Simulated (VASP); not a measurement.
These are SCAN meta-GGA with spin-orbit coupling, VASP's PBE PAW potentials (set 64) (plane waves; VASP) values and carry that method's errors.

VASP input:

File KPOINTS_OPT:
```
k-points along high-symmetry lines
8
Line-mode
Reciprocal
  0.000000   0.000000   0.000000 ! GAMMA
  0.500000   0.000000   0.500000 ! X

  0.500000   0.000000   0.500000 ! X
  0.625000   0.250000   0.625000 ! U

  0.375000   0.375000   0.750000 ! K
  0.000000   0.000000   0.000000 ! GAMMA

  0.000000   0.000000   0.000000 ! GAMMA
  0.500000   0.500000   0.500000 ! L

  0.500000   0.500000   0.500000 ! L
  0.500000   0.250000   0.750000 ! W

  0.500000   0.250000   0.750000 ! W
  0.500000   0.000000   0.500000 ! X
```

**INCAR**
```
SYSTEM = TaC
PREC = Accurate
ENCUT = 520
EDIFF = 1E-6
NELM = 100
ALGO = Normal
LREAL = .FALSE.
LASPH = .TRUE.
ISMEAR = 0
SIGMA = 0.05
METAGGA = SCAN
LMIXTAU = .TRUE.
LMAXMIX = 6
LWAVE = .FALSE.
LCHARG = .FALSE.
LSORBIT = .TRUE.
MAGMOM = 0 0 0 0 0 0
GGA_COMPAT = .FALSE.
```

File POSCAR:
```
TaC
2.223170
  0.0000000000   1.0000000870   1.0000000870
  1.0000000870   0.0000000000   1.0000000870
  1.0000000870   1.0000000870   0.0000000000
Ta C
1 1
direct
  0.0000000000   0.0000000000   0.0000000000
  0.5000000000   0.5000000000   0.5000000000
```

**KPOINTS**
```
Automatic mesh
0
Gamma
13 13 13
0 0 0
```

POTCAR, in this order: Ta_pv C (PBE.64 set). Program: vasp_ncl.

The run wrote:

OSZICAR:
```
       N       E                     dE             d eps       ncg     rms          rms(c)
DAV:   1     0.572989059164E+02    0.57299E+02   -0.83544E+03  3696   0.145E+03
DAV:   2    -0.802597977876E+02   -0.13756E+03   -0.13240E+03  4358   0.404E+02
DAV:   3    -0.857715918166E+02   -0.55118E+01   -0.54276E+01  4744   0.739E+01
DAV:   4    -0.858484202887E+02   -0.76828E-01   -0.76535E-01  4406   0.845E+00
DAV:   5    -0.858498433722E+02   -0.14231E-02   -0.14226E-02  4724   0.929E-01    0.267E+01
DAV:   6    -0.784112109976E+02    0.74386E+01   -0.13921E+01  4134   0.398E+01    0.101E+01
DAV:   7    -0.785121810617E+02   -0.10097E+00   -0.59833E-01  3990   0.865E+00    0.561E+00
DAV:   8    -0.776677434448E+02    0.84444E+00   -0.37528E-01  4130   0.781E+00    0.857E-01
DAV:   9    -0.785039098624E+02   -0.83617E+00   -0.45605E-01  3912   0.762E+00    0.667E-01
DAV:  10    -0.785159961967E+02   -0.12086E-01   -0.28576E-02  3980   0.233E+00    0.446E-01
DAV:  11    -0.784841382579E+02    0.31858E-01   -0.40154E-02  4124   0.201E+00    0.209E-01
DAV:  12    -0.785156874311E+02   -0.31549E-01   -0.14557E-02  3708   0.202E+00    0.171E-01
DAV:  13    -0.785154661062E+02    0.22132E-03   -0.64808E-04  4274   0.391E-01    0.137E-01
DAV:  14    -0.785154860171E+02   -0.19911E-04   -0.21536E-03  4112   0.436E-01    0.343E-02
DAV:  15    -0.785156508291E+02   -0.16481E-03   -0.24718E-04  3880   0.156E-01    0.426E-02
DAV:  16    -0.785156456347E+02    0.51944E-05   -0.14197E-05  4172   0.441E-02    0.350E-02
DAV:  17    -0.785156413486E+02    0.42862E-05   -0.40887E-05  4172   0.646E-02    0.188E-02
DAV:  18    -0.785156354095E+02    0.59390E-05   -0.32549E-05  4248   0.579E-02    0.464E-03
DAV:  19    -0.785156327499E+02    0.26596E-05   -0.36960E-06  4020   0.239E-02    0.102E-03
DAV:  20    -0.785156342822E+02   -0.15323E-05   -0.31452E-07  1944   0.800E-03    0.436E-04
DAV:  21    -0.785156351265E+02   -0.84431E-06   -0.12383E-07  1968   0.419E-03
   1 F= -.78515635E+02 E0= -.78515257E+02  d E =-.756422E-03  mag=     0.0000    -0.0000     0.0000
       N       E                     dE             ncg
```

### OUTCAR
```
------------------------ aborting loop because EDIFF is reached ----------------------------------------
  FORCE on cell =-STRESS in cart. coord.  units (eV):
  Direction    XX          YY          ZZ          XY          YZ          ZX
  --------------------------------------------------------------------------------------
  Total        0.0412061      0.0412061      0.0412061     -0.0000000      0.0000000      0.0000000
  in kB        3.0041666      3.0041666      3.0041666     -0.0000000      0.0000000      0.0000000
  external PRESSURE =       3.0041666 kB  Pullay stress =       0.0000000 kB
  volume of cell :       21.98
      direct lattice vectors                 reciprocal lattice vectors
     0.000000000  2.223170193  2.223170193    -0.224904059  0.224904059  0.224904059
     2.223170193  0.000000000  2.223170193     0.224904059 -0.224904059  0.224904059
     2.223170193  2.223170193  0.000000000     0.224904059  0.224904059 -0.224904059
 POSITION                                       TOTAL-FORCE (eV/Angst)
 -----------------------------------------------------------------------------------
      0.00000      0.00000      0.00000         0.000000      0.000000     -0.000000
      2.22317      2.22317      2.22317        -0.000000     -0.000000      0.000000
 -----------------------------------------------------------------------------------
    total drift:                                0.000000     -0.000000     -0.000000
  FREE ENERGIE OF THE ION-ELECTRON SYSTEM (eV)
  ---------------------------------------------------
  free  energy   TOTEN  =       -78.5156351265 eV

  energy  without entropy=      -78.5148787046  energy(sigma->0) =      -78.51525692

 Ion:    1  E_soc:     -1.2648325

 Ion:    2  E_soc:     -0.0002125
```
(Selected blocks of OUTCAR.)

File OUTCAR:
```
 val. band max:        8.3597341427   @ k =   0.3846   0.1538   0.0769

 cond. band min:       8.3852573295   @ k =   0.0769   0.0000   0.0000


 Fermi energy:         8.3698230650

 k-point     1 :       0.0000    0.0000    0.0000
  band No.  band energies     occupation
      1     -32.6178      1.00000
      2     -32.6178      1.00000
      3     -24.7247      1.00000
      4     -24.7247      1.00000
      5     -24.7246      1.00000
      6     -24.7246      1.00000
      7      -7.4668      1.00000
      8      -7.4668      1.00000
      9       6.8371      1.00000
     10       6.8371      1.00000
     11       6.8371      1.00000
     12       6.8371      1.00000
     13       7.2118      1.00000
     14       7.2118      1.00000
     15       7.6911      1.00000
     16       7.6911      1.00000
     17       7.9255      1.00000
     18       7.9255      1.00000
     19       7.9255      1.00000
     20       7.9255      1.00000
     21       9.0041      0.00000
     22       9.0041      0.00000

 k-point     2 :       0.0769    0.0000    0.0000
  band No.  band energies     occupation
      1     -32.6292      1.00000
      2     -32.6292      1.00000
      3     -24.7705      1.00000
      4     -24.7705      1.00000
      5     -24.7304      1.00000
      6     -24.7304      1.00000
      7      -7.2855      1.00000
      8      -7.2855      1.00000
      9       6.0733      1.00000
     10       6.0733      1.00000
     11       6.3671      1.00000
     12       6.3671      1.00000
     13       6.5672      1.00000
     14       6.5672      1.00000
     15       7.4131      1.00000
     16       7.4131      1.00000
     17       7.5316      1.00000
     18       7.5317      1.00000
     19       8.3853      0.33122
     20       8.3853      0.33122
     21      10.2039      0.00000
     22      10.2041      0.00000

 k-point     3 :       0.1538    0.0000    0.0000
  band No.  band energies     occupation
      1     -32.6608      1.00000
...
```

The structure comes from a measured TaC entry (Fm-3m) of the Crystallography Open Database, whose conditions weren't checked. It was relaxed first.
